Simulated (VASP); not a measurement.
# CoPd3 in VASP: notebook

Runs on CoPd3. Level: LDA. Tasks: single point.

All numbers are computed with VASP 6.6.1; they aren't measurements. Logs are shortened: lines on timing, memory, paths and dates and some standing lists are left out, and cuts for length are marked.

### 1 The cell of the first run

The cell holds a slab with vacuum, 4 atoms: a = 2.698 Å, b = 2.698 Å, c = 19.473 Å, α = 90.00°, β = 90.00°, γ = 90.00°.

### 2 Single point, LDA, collinear spin, ferromagnetic start

The input, INCAR:

```
  ALGO = Normal
  EDIFF = 1E-6
  ENCUT = 520
  ISIF = 2
  ISMEAR = -1
  ISPIN = 2
  LASPH = True
  LCHARG = True
  LELF = True
  LMAXMIX = 4
  LORBIT = 11
  LREAL = False
  LVHAR = True
  LWAVE = False
  MAGMOM = 0 0 0 2
  NBANDS = 32
  NELM = 150
  PREC = Accurate
  SIGMA = 0.1
```

The input, KPOINTS:

```
k-points
0
Gamma
  12 12 1
```

The input, POSCAR:

```
CoPd3
1.0
    2.6977116600      0.0000000000      0.0000000000
    0.0000000000      2.6977116600      0.0000000000
    0.0000000000      0.0000000000     19.4729870000
Pd Co
3 1
Direct
    0.0000000000      0.0000000000      0.3667511800
    0.5000000000      0.5000000000      0.4637622700
    0.5000000000      0.5000000000      0.6306562000
    0.0000000000      0.0000000000      0.5482403500
```

Potentials or basis: VASP PAW LDA potentials, release 64 (Pd, Co).

Run with:

```bash
cat potpaw_LDA.64/Pd/POTCAR potpaw_LDA.64/Co/POTCAR > POTCAR
mpirun -np 1 vasp_std > vasp.out
```

OUTCAR:

```text
EDIFF = 1E-6
   ENCUT = 520
   ISIF = 2
   ISMEAR = -1
   ISPIN = 2
   LASPH = True
   LORBIT = 11
   LREAL = False
   NELM = 150
   PREC = Accurate

 ion  position               nearest neighbor table
   1  0.000  0.000  0.367-   2 2.68   2 2.68   2 2.68   2 2.68
   2  0.500  0.500  0.464-   4 2.52   4 2.52   4 2.52   4 2.52   1 2.68   1 2.68   1 2.68   1 2.68
                             3 3.25
   3  0.500  0.500  0.631-   4 2.49   4 2.49   4 2.49   4 2.49   2 3.25
   4  0.000  0.000  0.548-   3 2.49   3 2.49   3 2.49   3 2.49   2 2.52   2 2.52   2 2.52   2 2.52

  LATTYP: Found a simple tetragonal cell.
 ALAT       =     2.6977116600
 C/A-ratio  =     7.2183351871

  Lattice vectors:

 A1 = (   2.6977116600,   0.0000000000,   0.0000000000)
 A2 = (   0.0000000000,   2.6977116600,   0.0000000000)
 A3 = (   0.0000000000,   0.0000000000,  19.4729870000)

Analysis of symmetry for initial positions (statically):
=====================================================================
 Subroutine PRICEL returns:
 Original cell was already a primitive cell.

 Routine SETGRP: Setting up the symmetry group for a
 simple tetragonal supercell.

 Subroutine GETGRP returns: Found  8 space group operations
 (whereof  8 operations were pure point group operations)
 out of a pool of 16 trial point group operations.

The static configuration has the point symmetry C_4v.

Analysis of symmetry for dynamics (positions and initial velocities):
=====================================================================
 Subroutine PRICEL returns:
 Original cell was already a primitive cell.

 Routine SETGRP: Setting up the symmetry group for a
 simple tetragonal supercell.

 Subroutine GETGRP returns: Found  8 space group operations
 (whereof  8 operations were pure point group operations)
 out of a pool of 16 trial point group operations.

The dynamic configuration has the point symmetry C_4v.

Analysis of structural, dynamic, and magnetic symmetry:
=====================================================================
 Subroutine PRICEL returns:
 Original cell was already a primitive cell.

 Routine SETGRP: Setting up the symmetry group for a
 simple tetragonal supercell.

 Subroutine GETGRP returns: Found  8 space group operations
 (whereof  8 operations were pure point group operations)
 out of a pool of 16 trial point group operations.

The overall configuration has the point symmetry C_4v.

 Subroutine INISYM returns: Found  8 space group operations
 (whereof  8 operations are pure point group operations),
 and found     1 'primitive' translations

----------------------------------------------------------------------------------------

                                     Primitive cell

  volume of cell :     141.7175

  direct lattice vectors                    reciprocal lattice vectors
     2.697711660  0.000000000  0.000000000     0.370684538  0.000000000  0.000000000
     0.000000000  2.697711660  0.000000000     0.000000000  0.370684538  0.000000000
     0.000000000  0.000000000 19.472987000     0.000000000  0.000000000  0.051353190

  length of vectors
     2.697711660  2.697711660 19.472987000     0.370684538  0.370684538  0.051353190

  position of ions in fractional coordinates (direct lattice)
     0.000000000  0.000000000  0.366751180
     0.500000000  0.500000000  0.463762270
     0.500000000  0.500000000  0.630656200
     0.000000000  0.000000000  0.548240350

  ion indices of the primitive-cell ions
   primitive index   ion index
                 1           1
                 2           2
                 3           3
                 4           4

----------------------------------------------------------------------------------------

 KPOINTS: k-points

Automatic generation of k-mesh.
 Grid dimensions read from file:
 generate k-points for:   12   12    1

 Generating k-lattice:

  Cartesian coordinates                     Fractional coordinates (reciprocal lattice)
     0.030890378  0.000000000  0.000000000     0.083333333  0.000000000  0.000000000
     0.000000000  0.030890378  0.000000000     0.000000000  0.083333333  0.000000000
     0.000000000  0.000000000  0.051353190     0.000000000  0.000000000  1.000000000

  Length of vectors
     0.030890378  0.030890378  0.051353190

  Shift w.r.t. Gamma in fractional coordinates (k-lattice)
     0.000000000  0.000000000  0.000000000

 Subroutine IBZKPT returns following result:
 ===========================================

 Found     28 irreducible k-points:

 Following reciprocal coordinates:
            Coordinates               Weight
  0.000000  0.000000  0.000000      1.000000
  0.083333  0.000000  0.000000      4.000000
  0.166667  0.000000  0.000000      4.000000
  0.250000  0.000000  0.000000      4.000000
  0.333333  0.000000  0.000000      4.000000
  0.416667  0.000000  0.000000      4.000000
[... 16 lines left out ...]
  0.333333  0.333333  0.000000      4.000000
  0.416667  0.333333  0.000000      8.000000
 [... further k-points ...]
   k-points           NKPTS =     28   k-points in BZ     NKDIM =     28   number of bands    NBANDS=     32
   number of dos      NEDOS =    301   number of ions     NIONS =      4
   total plane-waves  NPLWV =  60000
   dimension x,y,z NGX =    20 NGY =   20 NGZ =  150
   dimension x,y,z NGXF=    40 NGYF=   40 NGZF=  300
   ions per type =               3   1
   NGX,Y,Z   is equivalent  to a cutoff of  12.32, 12.32, 12.81 a.u.
   NGXF,Y,Z  is equivalent  to a cutoff of  24.65, 24.65, 25.61 a.u.
 SYSTEM =  unknown system
   PREC   = accura    normal or accurate (medium, high low for compatibility)
   ISTART =      0    job   : 0-new  1-cont  2-samecut
   ICHARG =      2    charge: 1-file 2-atom 10-const
   ISPIN  =      2    spin polarized calculation?
   LNONCOLLINEAR =      F non collinear calculations
   LSORBIT =      F    spin-orbit coupling
   LASPH  =      T    aspherical Exc in radial PAW
   ENCUT  =  520.0 eV  38.22 Ry    6.18 a.u.   5.02  5.02 36.21*2*pi/ulx,y,z
   NELM   =    150;   NELMIN=  2; NELMDL= -5     # of ELM steps
   EDIFF  = 0.1E-05   stopping-criterion for ELM
   LREAL  =      F    real-space projection
   EDIFFG = 0.1E-04   stopping-criterion for IOM
   NSW    =      0    number of steps for IOM
   IBRION =     -1    ionic relax: 0-MD 1-quasi-New 2-CG
   NFREE  =      0    steps in history (QN), initial steepest desc. (CG)
   ISIF   =      2    stress and relaxation
   ISYM   =      2    0-nonsym 1-usesym 2-fastsym
   POTIM  = 0.5000    time-step for ionic-motion
   TEBEG  =    0.0;   TEEND  =   0.0 temperature during run
   PSTRESS=    0.0 pullay stress
   NELECT =      39.0000    total number of electrons
   NUPDOWN=      -1.0000    fix difference up-down
   EMIN   =  10.00;   EMAX   =-10.00  energy-range for DOS
   EFERMI =   0.00;   METHOD = LEGACY
   ISMEAR =    -1;   SIGMA  =   0.10  broadening in eV -4-tet -1-fermi 0-gaus
   EFERMI_NEDOS =   21; number of points for ismear=-14 and -15
   IALGO  =     38    algorithm
   IMIX   =      4    mixing-type and parameters
     AMIX     =   0.40;   BMIX     =  1.00
     AMIX_MAG =   1.60;   BMIX_MAG =  1.00
  volume/ion in A,a.u.               =      35.43       239.09
  Fermi-wavevector in a.u.,A,eV,Ry     =   1.064850  2.012275 15.427725  1.133906
  Thomas-Fermi vector in A             =   2.200382
   LORBIT       =     11    0 simple, 1 ext, 2 COOP (PROOUT), +10 PAW based schemes
   GGA     = CA    functional components
   LHFCALC =     F    Hartree Fock is set to
   AEXX    =    0.0000 exact exchange contribution
   IVDW    =     0    specifies the selected vdW correction
   LEPSILON=     F    determine dielectric tensor
   LRPA    =     F    only Hartree local field effects (RPA)
 spin polarized calculation
  energy-cutoff  :      520.00
  volume of cell :      141.72
 maximum number of plane-waves:      3847
   NGX = 11   NGY = 11   NGZ = 73

 number of electron      38.9999991 magnetization       2.6350743

 Free energy of the ion-electron system (eV)
  ---------------------------------------------------
  ext. energy  EPLUGINS =         0.00000000
  ---------------------------------------------------
  free energy    TOTEN  =       -25.73338469 eV

  energy without entropy =      -25.56489707  energy(sigma->0) =      -25.64914088

 E-fermi :   0.5416     XC(G=0):  -6.1173

 val. band max:        0.5292772936   @ k =   0.2500   0.2500   0.0000
 cond. band min:       0.5652888428   @ k =   0.2500   0.1667   0.0000
 fundamental gap:      0.0360115492
 Fermi energy:         0.5415597897

 spin component 1

 k-point     1 :       0.0000    0.0000    0.0000
  band No.  band energies     occupation
      1      -7.2226      1.00000
      2      -5.4069      1.00000
      3      -5.0186      1.00000
      4      -4.9877      1.00000
      5      -4.4088      1.00000
      6      -4.2980      1.00000
[... 805 lines left out ...]
     30      11.9925      0.00000
     31      12.0562      0.00000

 [... further k-points ...]

 spin component 2

 k-point     1 :       0.0000    0.0000    0.0000
  band No.  band energies     occupation
      1      -7.0822      1.00000
      2      -5.2629      1.00000
      3      -4.7758      1.00000
      4      -4.7431      1.00000
      5      -4.1728      1.00000
      6      -4.0508      1.00000
[... 805 lines left out ...]
     30      12.0458      0.00000
     31      12.1083      0.00000

 [... further k-points ...]

 [bands above 31 left out]

------------------------ aborting loop because EDIFF is reached ----------------------------------------

  FORCE on cell =-STRESS in cart. coord.  units (eV):
  Direction    XX          YY          ZZ          XY          YZ          ZX
  --------------------------------------------------------------------------------------
  -------------------------------------------------------------------------------------
  Total       -1.4338405     -1.4338405      2.0519613      0.0000000      0.0000000     -0.0000000
  in kB      -16.2101780    -16.2101780     23.1982976      0.0000000      0.0000000     -0.0000000
  external PRESSURE =      -3.0740195 kB  Pullay stress =       0.0000000 kB

 VOLUME and BASIS-vectors are now :
 -----------------------------------------------------------------------------
  energy-cutoff  :      520.00
  volume of cell :      141.72
      direct lattice vectors                 reciprocal lattice vectors
     2.697711660  0.000000000  0.000000000     0.370684538  0.000000000  0.000000000
     0.000000000  2.697711660  0.000000000     0.000000000  0.370684538  0.000000000
     0.000000000  0.000000000 19.472987000     0.000000000  0.000000000  0.051353190

 POSITION                                       TOTAL-FORCE (eV/Angst)
 -----------------------------------------------------------------------------------
      0.00000      0.00000      7.14174         0.000000     -0.000000     -0.378118
      1.34886      1.34886      9.03084        -0.000000      0.000000     -0.039517
      1.34886      1.34886     12.28076         0.000000     -0.000000      0.415080
      0.00000      0.00000     10.67588         0.000000      0.000000      0.002555
 -----------------------------------------------------------------------------------
    total drift:                               -0.000000      0.000000     -0.000503

  FREE ENERGIE OF THE ION-ELECTRON SYSTEM (eV)
  ---------------------------------------------------
  free  energy   TOTEN  =       -25.7333846884 eV

  energy  without entropy=      -25.5648970707  energy(sigma->0) =      -25.64914088

 total charge

# of ion       s       p       d       tot
------------------------------------------
    1        0.482   0.353   8.548   9.383
    2        0.554   0.610   8.518   9.682
    3        0.538   0.417   8.550   9.505
    4        0.471   0.495   7.246   8.212
--------------------------------------------------
tot          2.046   1.876  32.861  36.782

 magnetization (x)

# of ion       s       p       d       tot
------------------------------------------
    1       -0.004   0.002   0.095   0.093
    2       -0.011  -0.015   0.335   0.310
    3       -0.014  -0.013   0.344   0.317
    4        0.003  -0.005   1.876   1.874
--------------------------------------------------
tot         -0.025  -0.030   2.650   2.595
```

Run time: 8.8 min. Hardware: 1 thread of Intel Xeon Platinum 8488C (Sapphire Rapids), shared host; peak memory 0.33 GiB.

Results:

| Item | Value |
| --- | --- |
| Free energy | -25.7334 eV |
| Largest force | 0.415 eV/Å |
| Net moment | 2.64 μB per cell |
| Site moments | Pd +0.09, +0.31, +0.32; Co +1.87 μB |
| Valence electrons inside the program's atomic spheres | Pd 9.38, 9.68, 9.51; Co 8.21 |

Forces on the atoms (eV/Å):
```
Pd   0.000  0.000 -0.378
Pd   0.000  0.000 -0.040
Pd   0.000  0.000  0.415
Co   0.000  0.000  0.003
```

Levels at points of the mesh, in eV from the Fermi level:
Spin up:
| k point | band 17 | band 18 | band 19 | band 20 | band 21 | band 22 | band 23 | band 24 | band 25 | band 26 |
| --- | --- | --- | --- | --- | --- | --- | --- | --- | --- | --- |
| (0.00, 0.00, 0.00) | -1.00 | -1.00 | -0.94 | -0.52 | -0.20 | -0.20 | -0.10 | 1.10 | 3.30 | 5.36 |
| (0.50, 0.00, 0.00) | -0.98 | -0.97 | -0.34 | -0.26 | 0.93 | 1.41 | 1.56 | 2.12 | 5.18 | 5.47 |
| (0.50, 0.50, 0.00) | -0.51 | -0.05 | 0.27 | 0.73 | 3.63 | 3.63 | 6.64 | 6.64 | 9.31 | 9.42 |
Spin down:
```csv
k point,band 16,band 17,band 18,band 19,band 20,band 21
"(0.00, 0.00, 0.00)",-0.75,-0.57,-0.57,-0.09,-0.08,0.57
"(0.50, 0.00, 0.00)",-0.45,-0.39,-0.36,0.64,0.65,1.56
"(0.50, 0.50, 0.00)",0.19,0.47,0.51,0.69,0.80,3.77
```

Caveat: there is no dipole correction, which matters where the two faces differ.

### 3 Single point, LDA, collinear spin, ferromagnetic start

This run uses another cell than the first one.

The input, INCAR:

```
  PREC = Accurate
  ENCUT = 520
  EDIFF = 1E-7
  ISMEAR = -1
  SIGMA = 0.1
  LREAL = F
  LASPH = T
  NELM = 150
  ALGO = Normal
  ISIF = 2
  LWAVE = F
  LCHARG = T
  ISPIN = 2
  MAGMOM = 0 0 0 2
  LORBIT = 11
  LMAXMIX = 4
  LELF = T
  LVHAR = T
  NBANDS = 32
```

The input, KPOINTS:

```
regular mesh
0
Gamma
  12 12 1
```

POSCAR, as its differences from that of step 2:

```diff
@@ -2,4 +2,4 @@
 1.0
-    2.6977116600      0.0000000000      0.0000000000
-    0.0000000000      2.6977116600      0.0000000000
+    2.7527670000      0.0000000000      0.0000000000
+    0.0000000000      2.7527670000      0.0000000000
     0.0000000000      0.0000000000     19.4729870000
```

Potentials or basis: VASP PAW LDA potentials, release 64 (Pd, Co).

Run with:

```bash
cat potpaw_LDA.64/Pd/POTCAR potpaw_LDA.64/Co/POTCAR > POTCAR
mpirun -np 1 vasp_std > vasp.out
```

Run time: 10 min. Hardware: 1 thread of Intel Xeon Platinum 8488C (Sapphire Rapids), shared host; peak memory 0.33 GiB.

Results (log left out):

| Item | Value |
| --- | --- |
| Free energy | -25.6198 eV |
| Largest force | 0.018 eV/Å |
| Net moment | 2.69 μB per cell |
| Site moments | Pd +0.09, +0.31, +0.33; Co +1.93 μB |
| Valence electrons inside the program's atomic spheres | Pd 9.31, 9.59, 9.43; Co 8.13 |

Forces in eV/Å, atoms in the order of the input:
```
Pd   0.000  0.000 -0.004
Pd   0.000  0.000  0.018
Pd   0.000  0.000 -0.009
Co   0.000  0.000 -0.005
```

Levels at points of the mesh, in eV from the Fermi level:
Spin up:
| k point | band 19 | band 20 | band 21 | band 22 | band 23 | band 24 |
| --- | --- | --- | --- | --- | --- | --- |
| (0.00, 0.00, 0.00) | -0.80 | -0.56 | -0.22 | -0.22 | -0.13 | 1.25 |
| (0.50, 0.00, 0.00) | -0.35 | -0.25 | 0.84 | 1.37 | 1.52 | 1.99 |
| (0.50, 0.50, 0.00) | 0.15 | 0.61 | 3.47 | 3.47 | 6.41 | 6.41 |
Spin down:
| k point | band 15 | band 16 | band 17 | band 18 | band 19 | band 20 | band 21 | band 22 |
| --- | --- | --- | --- | --- | --- | --- | --- | --- |
| (0.00, 0.00, 0.00) | -0.81 | -0.78 | -0.56 | -0.56 | -0.11 | 0.01 | 0.55 | 0.57 |
| (0.50, 0.00, 0.00) | -0.72 | -0.42 | -0.37 | -0.33 | 0.63 | 0.65 | 1.53 | 1.54 |
| (0.50, 0.50, 0.00) | 0.19 | 0.19 | 0.39 | 0.44 | 0.63 | 0.68 | 3.61 | 3.61 |

Caveat: there is no dipole correction, which matters where the two faces differ.
